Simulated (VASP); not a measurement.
# Cu in VASP: single point with PBE

Aim: the single point of Cu with PBE.

Program: VASP 6.6.1. These are calculated values, not measurements. Logs are shortened: lines on timing, memory, paths and dates and some standing lists are left out, and cuts for length are marked.

## (1) The cell of the first run

The cell holds a slab with vacuum, 24 atoms: a = 5.105 Å, b = 7.658 Å, c = 18.253 Å, α = 90.00°, β = 90.00°, γ = 60.00°.

## (2) Single point, PBE

The input, INCAR:

```
PREC     = Accurate       # precision mode
ENCUT    = 520            # plane-wave cutoff, eV
EDIFF    = 1E-7           # SCF threshold, eV
ISMEAR   = -1             # smearing method
SIGMA    = 0.1            # smearing width, eV
LREAL    = Auto         
LASPH    = True           # aspherical terms in the spheres
NELM     = 80             # most SCF steps
ALGO     = Normal         # electronic algorithm
ISIF     = 2              # what is computed and relaxed
LWAVE    = False          # write WAVECAR
LCHARG   = False          # write CHGCAR
GGA      = PE             # functional
NBANDS   = 150            # bands
```

The input, KPOINTS:

```
regular mesh
0
Gamma
  2 2 1
```

The input, POSCAR:

```
Cu
1.0
    5.1053110000      0.0000000000      0.0000000000
    3.8289830000      6.6319930000      0.0000000000
    0.0000000000      0.0000000000     18.2527030000
Cu
24
Direct
    0.0000000000      0.0000000000      0.0547864000
    0.5000000000      0.0000000000      0.0547864000
    0.0000000000      0.3333333333      0.0547864000
    0.5000000000      0.3333333333      0.0547864000
    0.0000000000      0.6666666667      0.0547864000
    0.5000000000      0.6666666667      0.0547864000
    0.1663618501      0.1115155617      0.1692491933
    0.6663618501      0.1115155617      0.1692491933
    0.1663618501      0.4448488950      0.1692491933
    0.6663618501      0.4448488950      0.1692491933
    0.1663618501      0.7781822284      0.1692491933
    0.6663618501      0.7781822284      0.1692491933
   -0.1665631355      0.2232240548      0.2829964682
    0.3334368645      0.2232240548      0.2829964682
   -0.1665631355      0.5565573881      0.2829964682
    0.3334368645      0.5565573881      0.2829964682
   -0.1665631355      0.8898907214      0.2829964682
    0.3334368645      0.8898907214      0.2829964682
   -0.0002071403      0.0014473058      0.3974603776
    0.4997928597      0.0014473058      0.3974603776
   -0.0002071403      0.3347806392      0.3974603776
    0.4997928597      0.3347806392      0.3974603776
   -0.0002071403      0.6681139725      0.3974603776
    0.4997928597      0.6681139725      0.3974603776
```

Potentials or basis: VASP PAW PBE potentials, release 64 (Cu).

Launch:

```
> cat potpaw_PBE.64/Cu/POTCAR > POTCAR
> mpirun -np 1 vasp_std > vasp.out
```

OUTCAR:

```text
PREC = Accurate
   ENCUT = 520
   EDIFF = 1E-7
   ISMEAR = -1
   LREAL = Auto
   LASPH = True
   NELM = 80
   ISIF = 2
   GGA = PE

 ion  position               nearest neighbor table
   1  0.000  0.000  0.055-   3 2.55   5 2.55   6 2.55   4 2.55   2 2.55   2 2.55  11 2.56   7 2.56
                             8 2.56
   2  0.500  0.000  0.055-   4 2.55   6 2.55   5 2.55   3 2.55   1 2.55   1 2.55  12 2.56   8 2.56
                             7 2.56
   3  0.000  0.333  0.055-   1 2.55   5 2.55   2 2.55   6 2.55   4 2.55   4 2.55   7 2.56   9 2.56
                            10 2.56
   4  0.500  0.333  0.055-   2 2.55   6 2.55   1 2.55   5 2.55   3 2.55   3 2.55   8 2.56  10 2.56
                             9 2.56
   5  0.000  0.667  0.055-   1 2.55   3 2.55   2 2.55   4 2.55   6 2.55   6 2.55   9 2.56  11 2.56
                            12 2.56
   6  0.500  0.667  0.055-   2 2.55   4 2.55   1 2.55   3 2.55   5 2.55   5 2.55  10 2.56  12 2.56
                            11 2.56
   7  0.166  0.112  0.169-  18 2.54  13 2.55  14 2.55   9 2.55  11 2.55  10 2.55  12 2.55   8 2.55
                             8 2.55   3 2.56   1 2.56   2 2.56
   8  0.666  0.112  0.169-  17 2.54  14 2.55  13 2.55  10 2.55  12 2.55   9 2.55  11 2.55   7 2.55
                             7 2.55   4 2.56   2 2.56   1 2.56
   9  0.166  0.445  0.169-  14 2.54  15 2.55  16 2.55   7 2.55  11 2.55   8 2.55  12 2.55  10 2.55
[... 17 lines left out ...]
  18  0.333  0.890  0.283-   7 2.54  12 2.55  11 2.55  16 2.55  14 2.55  15 2.55  13 2.55  17 2.55
                            17 2.55  24 2.56  19 2.56  20 2.56
  19  1.000  0.001  0.397-  23 2.55  21 2.55  24 2.55  22 2.55  20 2.55  20 2.55  13 2.56  18 2.56
                            17 2.56
  20  0.500  0.001  0.397-  24 2.55  22 2.55  23 2.55  21 2.55  19 2.55  19 2.55  14 2.56  17 2.56
                            18 2.56
  21  1.000  0.335  0.397-  23 2.55  19 2.55  24 2.55  20 2.55  22 2.55  22 2.55  15 2.56  14 2.56
                            13 2.56
  22  0.500  0.335  0.397-  24 2.55  20 2.55  23 2.55  19 2.55  21 2.55  21 2.55  16 2.56  13 2.56
                            14 2.56
  23  1.000  0.668  0.397-  19 2.55  21 2.55  20 2.55  22 2.55  24 2.55  24 2.55  17 2.56  16 2.56
                            15 2.56
  24  0.500  0.668  0.397-  20 2.55  22 2.55  19 2.55  21 2.55  23 2.55  23 2.55  18 2.56  15 2.56
                            16 2.56

  LATTYP: Found a simple monoclinic cell.
 ALAT       =     5.1053110000
 B/A-ratio  =     3.5752382176
 C/A-ratio  =     1.3228755628
 COS(beta)  =    -0.1889822868

  Lattice vectors:

 A1 = (   5.1053110000,   0.0000000000,   0.0000000000)
 A2 = (   0.0000000000,   0.0000000000, -18.2527030000)
 A3 = (  -1.2763280000,   6.6319930000,   0.0000000000)

Analysis of symmetry for initial positions (statically):
=====================================================================
 Subroutine PRICEL returns following result:
[... 140 lines left out ...]
   NUPDOWN=      -1.0000    fix difference up-down
   EMIN   =  10.00;   EMAX   =-10.00  energy-range for DOS
   EFERMI =   0.00;   METHOD = LEGACY
   ISMEAR =    -1;   SIGMA  =   0.10  broadening in eV -4-tet -1-fermi 0-gaus
   EFERMI_NEDOS =   21; number of points for ismear=-14 and -15
   IALGO  =     38    algorithm
   IMIX   =      4    mixing-type and parameters
     AMIX     =   0.40;   BMIX     =  1.00
     AMIX_MAG =   1.60;   BMIX_MAG =  1.00
  volume/ion in A,a.u.               =      25.75       173.77
  Fermi-wavevector in a.u.,A,eV,Ry     =   1.232949  2.329935 20.683065  1.520162
  Thomas-Fermi vector in A             =   2.367698
   LORBIT       =      0    0 simple, 1 ext, 2 COOP (PROOUT), +10 PAW based schemes
   GGA     = PE    functional components
   LHFCALC =     F    Hartree Fock is set to
   AEXX    =    0.0000 exact exchange contribution
   IVDW    =     0    specifies the selected vdW correction
   LEPSILON=     F    determine dielectric tensor
   LRPA    =     F    only Hartree local field effects (RPA)
 non-spin polarized calculation
  energy-cutoff  :      520.00
  volume of cell :      618.01
 maximum number of plane-waves:     16671
 NGX is ok and might be reduce to    40
   NGX = 19   NGY = 29   NGZ = 67

 number of electron     264.0000006 magnetization

 Free energy of the ion-electron system (eV)
  ---------------------------------------------------
  ext. energy  EPLUGINS =         0.00000000
  ---------------------------------------------------
  free energy    TOTEN  =       -83.30446701 eV

  energy without entropy =      -82.98743210  energy(sigma->0) =      -83.14594955

 E-fermi :   0.9148     XC(G=0):  -6.8307

 val. band max:        0.8363055152   @ k =   0.0000   0.5000   0.0000
 cond. band min:       1.2620710058   @ k =   0.5000   0.5000   0.0000
 fundamental gap:      0.4257654906
 Fermi energy:         0.9148209571

 k-point     1 :       0.0000    0.0000    0.0000
  band No.  band energies     occupation
      1      -7.9905      2.00000
      2      -6.7495      2.00000
      3      -5.0924      2.00000
      4      -4.9599      2.00000
      5      -4.9599      2.00000
      6      -4.2371      2.00000
[... 577 lines left out ...]
    143       3.5623      0.00000
    144       3.5623      0.00000
 [bands above 144 left out]

------------------------ aborting loop because EDIFF is reached ----------------------------------------

  FORCE on cell =-STRESS in cart. coord.  units (eV):
  Direction    XX          YY          ZZ          XY          YZ          ZX
  --------------------------------------------------------------------------------------
  -------------------------------------------------------------------------------------
  Total       -4.4427841     -2.9354448      0.7071037      1.2441665      0.3782952      0.1663268
  in kB      -11.5178744     -7.6101121      1.8331595      3.2254896      0.9807266      0.4312006
  external PRESSURE =      -5.7649424 kB  Pullay stress =       0.0000000 kB

 VOLUME and BASIS-vectors are now :
 -----------------------------------------------------------------------------
  energy-cutoff  :      520.00
  volume of cell :      618.01
      direct lattice vectors                 reciprocal lattice vectors
     5.105311000  0.000000000  0.000000000     0.195874453 -0.113088170  0.000000000
     3.828983000  6.631993000  0.000000000     0.000000000  0.150784236  0.000000000
     0.000000000  0.000000000 18.252703000     0.000000000  0.000000000  0.054786406

 POSITION                                       TOTAL-FORCE (eV/Angst)
 -----------------------------------------------------------------------------------
      0.00000      0.00000      1.00000        -0.000767     -0.008901     -0.051230
      2.55266      0.00000      1.00000        -0.000767     -0.008901     -0.051230
      1.27633      2.21066      1.00000        -0.000767     -0.008901     -0.051230
      3.82898      2.21066      1.00000        -0.000767     -0.008901     -0.051230
      2.55266      4.42133      1.00000        -0.000767     -0.008901     -0.051230
      5.10531      4.42133      1.00000        -0.000767     -0.008901     -0.051230
[... 16 lines left out ...]
      7.66245      4.43093      7.25473         0.000536      0.008660      0.050552
      5.10980      4.43093      7.25473         0.000536      0.008660      0.050552
 -----------------------------------------------------------------------------------
    total drift:                                0.000492     -0.000528     -0.011156

  FREE ENERGIE OF THE ION-ELECTRON SYSTEM (eV)
  ---------------------------------------------------
  free  energy   TOTEN  =       -83.3044670099 eV

  energy  without entropy=      -82.9874320976  energy(sigma->0) =      -83.14594955
```

Wall time 16 min (1 thread of Intel Xeon Platinum 8375C at 2.90GHz (Ice Lake), shared host); peak memory 0.77 GiB.

What came out:

```
Free energy            : -83.3045 eV
Largest force          : 0.080 eV/Å
Band gap on the k mesh : zero (bands 132 and 133 overlap by 0.08 eV)
```

Forces in eV/Å, atoms in the order of the input:
```
Cu  -0.001 -0.009 -0.051
Cu  -0.001 -0.009 -0.051
Cu  -0.001 -0.009 -0.051
Cu  -0.001 -0.009 -0.051
Cu  -0.001 -0.009 -0.051
Cu  -0.001 -0.009 -0.051
Cu  -0.011 -0.004  0.079
Cu  -0.011 -0.004  0.079
Cu  -0.011 -0.004  0.079
Cu  -0.011 -0.004  0.079
Cu  -0.011 -0.004  0.079
Cu  -0.011 -0.004  0.079
Cu   0.011  0.004 -0.078
Cu   0.011  0.004 -0.078
Cu   0.011  0.004 -0.078
Cu   0.011  0.004 -0.078
Cu   0.011  0.004 -0.078
Cu   0.011  0.004 -0.078
Cu   0.001  0.009  0.051
Cu   0.001  0.009  0.051
Cu   0.001  0.009  0.051
Cu   0.001  0.009  0.051
Cu   0.001  0.009  0.051
Cu   0.001  0.009  0.051
```

Caveat: the k points lie up to 0.63 Å⁻¹ apart.
